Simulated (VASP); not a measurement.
Here is the system:

```
Ag2O
1.0
    4.84352     0.00000     0.00000
    0.00000     4.84352     0.00000
    0.00000     0.00000     4.84352
Ag O
4 2
Direct
  0.75000   0.25000   0.75000
  0.25000   0.75000   0.75000
  0.75000   0.75000   0.25000
  0.25000   0.25000   0.25000
  0.00000   0.00000   0.00000
  0.50000   0.50000   0.50000
```

Calculation: PBE GGA, VASP's PBE PAW potentials (set 64) (plane waves; VASP). Run with 400 eV cut-off, 5×5×5 Γ-centred mesh, Fermi-Dirac smearing of 0.050 eV, potentials Ag O.

At this cut-off the stress carries a Pulay error, which pulls relaxed volumes low.

Question: Give the stress tensor in GPa (positive for a compressed cell).

Answer: 
```
-3.48   0.00   0.00
 0.00  -3.48   0.00
 0.00   0.00  -3.48
```
The pressure is its mean diagonal, -3.48 GPa.

The structure is a typed Ag2O crystal. The cell was not relaxed at this level.
